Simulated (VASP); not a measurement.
# BiBH2: single point with PBE+D3(BJ)

BiBH2, a slab with vacuum:

```
CELL_PARAMETERS angstrom
4.17060 0.00000 0.00000
-2.08530 3.61184 0.00000
0.00000 0.00000 32.00000
ATOMIC_POSITIONS crystal
B 0.33333 0.66667 0.50888
Bi 0.66667 0.33333 0.49035
H 0.33333 0.66667 0.54658
H 0.66667 0.33333 0.43418
```

The cell was built by a generator and needn't be a form met in nature.

The cell isn't the ideal one: biaxial strain +0.070, atoms relaxed.

```
Program             : VASP 6.6.1
Task                : single point
Functional          : PBE
Dispersion          : D3(BJ)
Potentials or basis : VASP PAW PBE potentials, release 64 (B, Bi_d, H)
Cutoff              : 520 eV
k mesh              : 9 × 9 × 1
Occupations         : gaussian, width 0.02 eV
Spin                : no spin polarisation
```

```json
{
 "Largest force": "0.011 eV/Å",
 "Band gap on the k mesh": "0.54 eV, direct",
 "Dispersion energy per atom": "-0.081 eV"
}
```

Forces on the atoms (eV/Å):
```
B    0.000  0.000 -0.011
Bi   0.000  0.000 -0.009
H    0.000  0.000  0.011
H    0.000  0.000  0.009
```

Levels at points of the mesh, in eV from the valence-band top:
| k point | band 8 | band 9 | band 10 | band 11 | band 12 | band 13 |
| --- | --- | --- | --- | --- | --- | --- |
| (0.00, 0.00, 0.00) | -2.10 | 0.00 | 0.00 | 0.54 | 4.15 | 4.27 |

It took 2 min on 1 thread of AMD EPYC 9R45 96-Core Processor (Zen 5), with other jobs on the host, peak memory 0.58 GiB.

Caveat: spin-orbit coupling is left out, which as a rule narrows the gap of such compounds by several tenths of an eV.
